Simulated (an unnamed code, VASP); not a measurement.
# AlAs: VASP beside the unnamed code

Aim: how closely do two programs agree when they are given the same cell, functional and k mesh? The cell is generated by rule, not measured, and may not be a known phase. The structure shown is the end of the unnamed-code relaxation below.

Calculated with the unnamed code; plane waves, with VASP 6.6.1 beside it; PBEsol.

The structure was built from a prototype and need not be the compound's stable phase.

**1. The starting structure**

It takes space group I-4m2 (No. 119, tetragonal). The conventional cell has a = 4.214 Å, b = 4.214 Å, c = 5.362 Å, α = 90.00°, β = 90.00°, γ = 90.00°. Nearest to Al lie 4 As at 2.50 Å. Nearest to As lie 4 Al at 2.50 Å. Farther neighbours are not listed.

As a file:

```cif
data_structure
_symmetry_space_group_name_H-M 'P 1'
_symmetry_Int_Tables_number 1
_cell_length_a 4.2140
_cell_length_b 4.2140
_cell_length_c 5.3623
_cell_angle_alpha 90.000
_cell_angle_beta 90.000
_cell_angle_gamma 90.000
_cell_volume 95.22
loop_
_atom_site_label
_atom_site_type_symbol
_atom_site_fract_x
_atom_site_fract_y
_atom_site_fract_z
_atom_site_occupancy
Al1 Al 0.00000 0.00000 0.00000 1
Al2 Al 0.50000 0.50000 0.50000 1
As3 As 0.50000 0.00000 0.25000 1
As4 As 0.00000 0.50000 0.75000 1
```

**2. The unnamed code: relaxation, PBEsol**

The unnamed code runs on its default PAW (the set named soft_2) files.

This run makes the geometry at which the two programs are then compared.

Input file input.yaml:

```yaml
crystal:
  lattice:
    - [4.214, 0.0, 0.0]
    - [0.0, 4.214, 0.0]
    - [0.0, 0.0, 5.5693528337]
  atoms:
    - { symbol: Al, position: [0.0, 0.0, 0.0] }
    - { symbol: As, position: [0.5, 0.0, 0.25] }
    - { symbol: Al, position: [0.5, 0.5, 0.5] }
    - { symbol: As, position: [0.0, 0.5, 0.75] }
kpoints:
  mp_grid: { grid: [6, 6, 4] }
scf:
  occupations: { method: fixed }
  max_iter: 120
hamiltonian:
  xc: pbesol
output: {}
relax:
  f_tol: 0.01
  max_steps: 40
  cell: { fix: [a, b, angles] }
```

The run is started by

```console
> dft run input.yaml --threads 4 --pin off --max-ram 10240MiB --backend cpu --events-out ev --progress --plain --runs-dir out
```

Numbers of over 12 decimals in the logs are rounded to 6 here.

The program printed:

```text
Engine: dft, aarch64-unknown-linux-gnu
Pseudopotentials: kind: paw
Pseudopotential: Al, paw, valence charge 3, recommended cutoff 420 eV (normal), Al.paw
Pseudopotential: As, paw, valence charge 15, recommended cutoff 420 eV (normal), As.paw
Functional definition: PBEsol
  exchange = pbesol_x
  correlation = pbesol_c
Crystal: 4 atoms, lattice volume = 98.899 Å³
Basis set: ecut = 420 eV, 1895 PW (Γ), exchange–correlation on 60×60×80 points (8 copies of the dense FFT grid, shifted against one another)
Bands: 22, of which v1, the nominal top of the filled ones, is band 18 counted from 1 (17 counted from 0)
Symmetry: 16 space group operations
Space group: I-4m2 (ITA 119), of the structure as read, at distance tolerance 4.6e-5 Å
k-points: 30 of 144 (time reversal used)
Non-local potential: Al, projectors of the file, l = 0: 2, l = 1: 2, l = 2: 1
Non-local potential: As, projectors of the file, l = 0: 2, l = 1: 2, l = 2: 3, l = 3: 1
PAW form: soft (Blöchl's): semilocal exchange-correlation on the pseudo side does not see the compensation charge
PAW frozen core: Al, regenerated for the run's functional, and the local potential with it (the file was generated under x = pbe(κ = 0.804, μ = 0.219515), c = pbe(β = 0.066725))
PAW frozen core: As, regenerated for the run's functional, and the local potential with it (the file was generated under x = pbe(κ = 0.804, μ = 0.219515), c = pbe(β = 0.066725))
PAW one-centre angular grid: Al, 110 points (default); XC on 64 Gauss nodes
PAW one-centre angular grid: As, 590 points (default); XC on 64 Gauss nodes
Initial density: superposition of atomic densities (neutral atoms: chi_scale 0, normalization atom), corrected by the library's trained network
Initial wavefunctions: pseudopotential atomic-orbital guess
Functional: x = pbesol(κ = 0.804, μ = 0.123457), c = pbesol(β = 0.046)
SCF iter   1: F=—  HF=-10676.717047 eV  |F-HF|=—  |Δ(HF+E_count)|=         —  Δρ=2.93e-3  dr2=1.59e-2  ethr=1.77e-3  ⟨swp⟩=5.0  Hψ=2693  notcnv=0  defer=51
preconditioner: auto → Resta (q_TF=auto, 2.305 Å⁻¹)  ε∞=4.5  [insulator: Δε(μ)=1.052 eV  Ē_g=7.965 eV  n_scr=20 (ndim 8)  ℏωp=14.9 eV  f_vac=0.012  ε∞_Penn≈4.5]
SCF iter   2: F=—  HF=-10676.713173 eV  |F-HF|=—  |Δ(HF+E_count)|=   3.87e-3  Δρ=1.70e-3  dr2=5.18e-3  ethr=4.41e-5  ⟨swp⟩=2.0  Hψ=999  notcnv=0  defer=60
SCF iter   3: F=—  HF=-10676.712455 eV  |F-HF|=—  |Δ(HF+E_count)|=   7.18e-4  Δρ=4.46e-4  dr2=4.11e-4  ethr=1.44e-5  ⟨swp⟩=2.9  Hψ=952  notcnv=0  defer=60
SCF iter   4: F=—  HF=-10676.712464 eV  |F-HF|=—  |Δ(HF+E_count)|=   9.18e-6  Δρ=1.61e-4  dr2=3.45e-5  ethr=1.14e-6  ⟨swp⟩=2.0  Hψ=1258  notcnv=0  defer=60
SCF iter   5: F=—  HF=-10676.712554 eV  |F-HF|=—  |Δ(HF+E_count)|=   8.96e-5  Δρ=3.71e-5  dr2=1.35e-6  ethr=9.58e-8  ⟨swp⟩=2.0  Hψ=1200  notcnv=0
SCF iter   6: F=-10676.712554 eV  HF=-10676.712554 eV  |F-HF|=8.98e-8  |Δ(HF+E_count)|=   7.27e-7  Δρ=7.46e-6  dr2=4.29e-8  ethr=2.78e-10  ⟨swp⟩=3.0  Hψ=2736  notcnv=0
SCF 1 converged in 6 iterations: F = -10676.712554 eV  dr2 = 4.29e-8
  greatest PAW one-centre occupation: 0.999 electrons in one spin orbital (limit 2), on the As atom at site 3 (counted from 0), in its partial waves of l = 2
relax step   1: F+E_penalty+E_count = -10676.71255442 eV  Δ(F+E_penalty+E_count) = +0.000e0 eV  max|allowed force component| = 1.475e-17 eV/Å  Δτ_max = 0.0000 Å  P = -4.924 GPa  Ω = 98.899 Å³  fix = [a, b, alpha, beta, gamma]  reactions: a -5.977, b -5.977 GPa  (6 SCF iters, dr2 threshold 1.00e-7 eV, accepted)
[...]
relax step   2: F+E_penalty+E_count = -10676.74520649 eV  Δ(F+E_penalty+E_count) = -3.265e-2 eV  max|allowed force component| = 2.960e-17 eV/Å  Δτ_max = 0.0000 Å  P = -3.201 GPa  Ω = 95.566 Å³  energy of the carried Pulay correction = +5.093e-4 eV  fix = [a, b, alpha, beta, gamma]  reactions: a -4.671, b -4.671 GPa  (5 SCF iters, dr2 threshold 4.00e-7 eV, accepted)
[...]
relax step   3: F+E_penalty+E_count = -10676.74553657 eV  Δ(F+E_penalty+E_count) = -3.301e-4 eV  max|allowed force component| = 4.933e-17 eV/Å  Δτ_max = 0.0000 Å  P = -3.010 GPa  Ω = 95.223 Å³  energy of the carried Pulay correction = +5.626e-4 eV  fix = [a, b, alpha, beta, gamma]  reactions: a -4.517, b -4.517 GPa  (4 SCF iters, dr2 threshold 1.72e-7 eV, accepted)
[...]
relax step   4: F+E_penalty+E_count = -10676.74512179 eV  Δ(F+E_penalty+E_count) = +4.148e-4 eV  max|allowed force component| = 7.720e-17 eV/Å  Δτ_max = 0.0000 Å  P = -3.016 GPa  Ω = 95.223 Å³  fix = [a, b, alpha, beta, gamma]  reactions: a -4.520, b -4.520 GPa  stress off target by 8.27e-3 GPa on what of the cell is left free  SCF on the basis re-selected at this cell (its energy is not comparable with the rows above)  (6 SCF iters)
basis re-selected at this cell: Δ(F+E_penalty+E_count) = +4.148e-4 eV, ΔP = -0.006 GPa vs the last step (what re-selecting the basis moved, of the pressure what is left beyond the Pulay correction that the steps carried, after the strain that the cell walked since its last selection, with what the two solves' SCF thresholds leave and, on support functions, any second-order correction that the steps lacked; it is no measure of the basis error at this ecutwfc). The dense FFT grid was sized anew with the basis: this SCF ran on 30×30×36 points, the steps before it on 30×30×40, so part of this shift can come from that change (see relax.cell in the input reference). [rest of the remark cut]
SCF converged after 6 iterations
Free energy (F): -10676.745122 eV
Harris-Foulkes:  -10676.745122 eV  (|F-HF|=7.28e-12)
Internal energy: -10676.745122 eV  (E = F + TS)
E sigma→0 (E₀):  -10676.745122 eV
Fermi energy:    6.054661 eV
--- Per-component energies (eV) ---
  E_band       = -553.452462
  E_kinetic    = 250.441952
  E_local      = -4303.083204  (includes V_loc(G=0)·N_el)
  E_nonlocal   = -1315.655765
  E_hartree    = 2288.231836
  E_xc         = -234.599259
  E_vxc        = -214.915191  (∫ρ·V_xc dr)
  E_paw        = -4496.334802  (= ΣΔE_a)
  E_vpaw       = 453.296122  (= ΣTr[D̂ρ^β])
  E_aug_tail   = 0.000010  (compensation charges beyond the density's cutoff)
  E_ewald      = -2867.717027
  E_core_change = 1.971135  (= ΣΔE_core)
  E_smearing   = -0.000000  (= −TS)
  E_closure    = -0.000000  (closes the sum)
  Σ components = -10676.745122   (vs F -10676.745122, Δ=0.00e0)
--- Forces (eV/Å), atoms counted from 1 ---
  atom   1  Al    -0.00000000     0.00000000    -0.00000000
  atom   2  As     0.00000000    -0.00000000     0.00000000
  atom   3  Al    -0.00000000     0.00000000    -0.00000000
  atom   4  As     0.00000000    -0.00000000     0.00000000
  max |Σ_I F_I| component: 3.03e-16 eV/Å
--- Stress (GPa, compression-positive) ---
       -4.520097       0.000000       0.000000
        0.000000      -4.520097      -0.000000
        0.000000      -0.000000      -0.008268
  P = ⅓ Tr σ = -3.0162 GPa (-30.162 kbar)
--- Relaxed structure (3 steps of the walk, 3 accepted, 1 SCFs on fresh bases) ---
  F+E_penalty+E_count = -10676.74512179 eV   max|allowed force component| = 7.720e-17 eV/Å   (the final SCF, on the basis selected at the relaxed cell)
  cell:  # Å, volume = 95.2234 Å³
    - [4.214, 0.0, 0]
    - [0.0, 4.214, 0]
    - [0, 0, 5.362343]
  atoms:
    - { symbol: Al, position: [0, 0, 0] }
    - { symbol: As, position: [0.5, 0, 0.250000] }
    - { symbol: Al, position: [0.5, 0.5, 0.500000] }
    - { symbol: As, position: [0, 0.5, 0.750000] }
```

Run time: 5.2 s. Hardware: 4 threads of Arm Neoverse V1, shared host; peak memory 0.37 GiB.

The column dr2 measures how far the density is from self-consistency, as an energy; F and HF (Harris–Foulkes) agree once it is small.

**3. VASP: single point, PBEsol**

The same cell, functional and mesh now go to VASP, with its own data sets.

Lines of VASP's logs that name or quote its potential files are left out.

Input file INCAR:

```
SYSTEM = AlAs
PREC = Accurate
ENCUT = 500
EDIFF = 1E-06
NELM = 120
ISMEAR = 0
SIGMA = 0.01
LREAL = .FALSE.
ALGO = Normal
GGA = PS
NBANDS = 14
LORBIT = 11
LWAVE = .FALSE.
LCHARG = .FALSE.
ISIF = 2
LASPH = .TRUE.
GGA_COMPAT = .FALSE.
EFERMI = MIDGAP
```

Input file POSCAR:

```
AlAs
1.0
    4.2140000000      0.0000000000      0.0000000000
    0.0000000000      4.2140000000      0.0000000000
    0.0000000000      0.0000000000      5.3623430531
Al As
2 2
Direct
    0.0000000000      0.0000000000      0.0000000000
    0.5000000000      0.5000000000      0.5000000000
    0.5000000000      0.0000000000      0.2500000000
    0.0000000000      0.5000000000      0.7500000000
```

Input file KPOINTS:

```
Automatic mesh
0
Gamma
6 6 4
0 0 0
```

PAW data sets: Al and As (PBE family, release 64).

The run is started by

```console
> mpirun -np 1 vasp_std
```

The program printed:

```text
[banner, memory and clock lines left out]
running    1 mpi-ranks, on    1 nodes
 distrk:  each k-point on    1 cores,    1 groups
 distr:  one band on    1 cores,    1 groups

 POSCAR found type information on POSCAR AlAs
 POSCAR found :  2 types and       4 ions
|                                                                             |
|               ----> ADVICE to this user running VASP <----                  |
|                                                                             |
|     You enforced a specific xc type in the INCAR file but a different       |
|     [... a line on the potential file left out ...]
|     I HOPE YOU KNOW WHAT YOU ARE DOING!                                     |
|                                                                             |

 LDA part: xc-table for (Slater+PW92), standard interpolation
 POSCAR, INCAR and KPOINTS ok, starting setup
 FFT: planning ... GRIDC
 FFT: planning ... GRID_SOFT
 FFT: planning ... GRID
 WAVECAR not read
 entering main loop
       N       E                     dE             d eps       ncg     rms          rms(c)
DAV:   1     0.377146224186E+02    0.37715E+02   -0.54005E+03   840   0.852E+02
DAV:   2    -0.171789644535E+02   -0.54894E+02   -0.49922E+02  1122   0.128E+02
DAV:   3    -0.204732692778E+02   -0.32943E+01   -0.32744E+01  1086   0.328E+01
DAV:   4    -0.205143557593E+02   -0.41086E-01   -0.41074E-01   960   0.446E+00
DAV:   5    -0.205152214915E+02   -0.86573E-03   -0.86572E-03  1204   0.656E-01    0.441E+00
DAV:   6    -0.200855455197E+02    0.42968E+00   -0.52437E-01   948   0.334E+00    0.248E+00
DAV:   8    -0.199968779037E+02    0.39526E-02   -0.14591E-02   948   0.679E-01    0.143E-01
DAV:   9    -0.199969820142E+02   -0.10411E-03   -0.66927E-04  1008   0.170E-01    0.660E-02
DAV:  10    -0.199970582420E+02   -0.76228E-04   -0.11855E-04   936   0.677E-02    0.107E-02
DAV:  11    -0.199970574755E+02    0.76655E-06   -0.14941E-05  1014   0.199E-02    0.970E-03
DAV:  12    -0.199970567365E+02    0.73893E-06   -0.18578E-06   692   0.780E-03
   1 F= -.19997057E+02 E0= -.19997057E+02  d E =0.000000E+00
```

Hardware: 1 MPI rank of AMD EPYC 7571, shared host.

OUTCAR, selected parts (step 3):

```text
ion  position               nearest neighbor table
   1  0.000  0.000  0.000-   3 2.50   4 2.50   4 2.50   3 2.50
   2  0.500  0.500  0.500-   3 2.50   4 2.50   3 2.50   4 2.50
   3  0.500  0.000  0.250-   1 2.50   2 2.50   2 2.50   1 2.50
   4  0.000  0.500  0.750-   1 2.50   2 2.50   1 2.50   2 2.50

  LATTYP: Found a simple tetragonal cell.
 ALAT       =     4.2140000000
 C/A-ratio  =     1.2725066571

 Subroutine GETGRP returns: Found  8 space group operations
 (whereof  8 operations were pure point group operations)

The static configuration has the point symmetry D_2d.

 Found     30 irreducible k-points:

   k-points           NKPTS =     30   k-points in BZ     NKDIM =     30   number of bands    NBANDS=     14

   dimension x,y,z NGX =    32 NGY =   32 NGZ =   40
   dimension x,y,z NGXF=    64 NGYF=   64 NGZF=   80

   ENCUT  =  500.0 eV  36.75 Ry    6.06 a.u.   7.68  7.68  9.78*2*pi/ulx,y,z

   NELECT =      16.0000    total number of electrons

 k-points in reciprocal lattice and weights: Automatic mesh
   0.00000000  0.00000000  0.00000000       0.007
   0.16666667  0.00000000  0.00000000       0.028
   0.33333333  0.00000000  0.00000000       0.028
   0.50000000  0.00000000  0.00000000       0.014
   0.16666667  0.16666667  0.00000000       0.028
   0.33333333  0.16666667  0.00000000       0.056
   0.50000000  0.16666667  0.00000000       0.028
   0.33333333  0.33333333  0.00000000       0.028
   0.50000000  0.33333333  0.00000000       0.028
[...]
0.50000000  0.33333333  0.50000000       0.028
   0.50000000  0.50000000  0.50000000       0.007

 average (electrostatic) potential at core
       1 -76.4517       2 -76.4517       3 -49.8340       4 -49.8340

 E-fermi :   4.1208

 k-point     1 :       0.0000    0.0000    0.0000
  band No.  band energies     occupation
    ...
      4       0.9070      2.00000
      5       0.9070      2.00000
      6       3.2751      2.00000
      7       3.2751      2.00000
      8       3.6999      2.00000
      9       4.5418      0.00000
     10       4.9424      0.00000
     11       4.9898      0.00000
     12       7.5176      0.00000
     13       7.6983      0.00000
    ...

 k-point     2 :       0.1667    0.0000    0.0000
  band No.  band energies     occupation
    ...
      4       0.3954      2.00000
      5       1.0643      2.00000
      6       1.8757      2.00000
      7       3.1574      2.00000
      8       3.2098      2.00000
      9       4.8865      0.00000
     10       6.0271      0.00000
     11       6.1676      0.00000
     12       7.7002      0.00000
     13       7.8437      0.00000
    ...

 k-point     3 :       0.3333    0.0000    0.0000
  band No.  band energies     occupation
    ...
      4       0.2237      2.00000
      5       0.2870      2.00000
      6       1.5083      2.00000
      7       2.1179      2.00000
      8       2.7626      2.00000
      9       5.4393      0.00000
     10       6.5441      0.00000
     11       8.2327      0.00000
     12       8.2912      0.00000
     13       8.7668      0.00000
    ...

  Total       -2.5452586     -2.5452586      0.1182235      0.0000000     -0.0000000     -0.0000000
  in kB      -42.8251448    -42.8251448      1.9891651      0.0000000     -0.0000000     -0.0000000
  external PRESSURE =     -27.8870415 kB  Pullay stress =       0.0000000 kB

  energy-cutoff  :      500.00
  volume of cell :       95.22
      direct lattice vectors                 reciprocal lattice vectors
     4.214000000  0.000000000  0.000000000     0.237304224  0.000000000  0.000000000
     0.000000000  4.214000000  0.000000000     0.000000000  0.237304224  0.000000000
     0.000000000  0.000000000  5.362343053     0.000000000  0.000000000  0.186485644

 POSITION                                       TOTAL-FORCE (eV/Angst)
 -----------------------------------------------------------------------------------
      0.00000      0.00000      0.00000        -0.000000     -0.000000     -0.000000
      2.10700      2.10700      2.68117         0.000000      0.000000     -0.000000
      2.10700      0.00000      1.34059        -0.000000      0.000000      0.000000
      0.00000      2.10700      4.02176         0.000000      0.000000      0.000000
 -----------------------------------------------------------------------------------
    total drift:                                0.000000      0.000000      0.000000

  FREE ENERGIE OF THE ION-ELECTRON SYSTEM (eV)
  ---------------------------------------------------
  free  energy   TOTEN  =       -19.9970567365 eV

  energy  without entropy=      -19.9970567365  energy(sigma->0) =      -19.99705674

 total charge
# of ion       s       p       d       tot
------------------------------------------
    1        0.402   0.345   0.000   0.747
    2        0.402   0.345   0.000   0.747
    3        1.200   1.638   0.022   2.861
    4        1.200   1.638   0.022   2.861
--------------------------------------------------
tot          3.204   3.967   0.044   7.216

[... 3 further parts left out ...]
```

The PAW data sets were made with PBE, which is usual practice but a small mismatch for other functionals.

**4. Comparison**

Known differences besides the potentials themselves: fixed occupations in the unnamed code, narrow Gaussian smearing in VASP; the data sets hold 36 valence electrons in the unnamed code (on its default PAW (the set named soft_2) files) and 16 in VASP; the cutoff is 420 eV in the unnamed code and 500 eV in VASP; the unnamed code makes its cores anew for this functional, VASP keeps those of its PBE data sets; the unnamed code's pressure holds a Pulay correction, VASP's none. Total energies have different zeros and are not compared.

The two programs side by side:

| quantity | unnamed code | VASP | difference |
| --- | --- | --- | --- |
| pressure (GPa) | -3.02 | -2.79 | -0.23 |
| gap on the k mesh (eV) | 0.853 | 0.842 | +0.011 |

A gap on the mesh is an upper bound, since the band edges may lie between its points.

**5. Outcome**

| Quantity | Value |
| --- | --- |
| difference in gap on the k mesh (single point, PBEsol) | 0.011 eV |

What this shows: The difference in gap on the k mesh is 0.011 eV (single point, PBEsol), within the 0.08 eV picked in this series as the mark of a large difference. The data sets hold unlike numbers of valence electrons (36 in the unnamed code and 16 in VASP), so part of the differences may come from the potentials. Such differences can come from data sets, numerical settings and the points named under the comparisons, not from the functional's error against experiment.

[Lines on the potential files, build, host, timing and source positions are cut from VASP's logs without a mark.]

[Logs are printed without paths, hosts, clocks, repeated set-up lines and the standing remarks that a program may print on its own settings, such as how far it seeks lower states.]

[Hosts, paths, dates, database ids (printed as entryN), source tags and the programs' standing remarks are cut or masked in the printed files.]

[VASP runs that did not converge can be left out without a line of their own.]
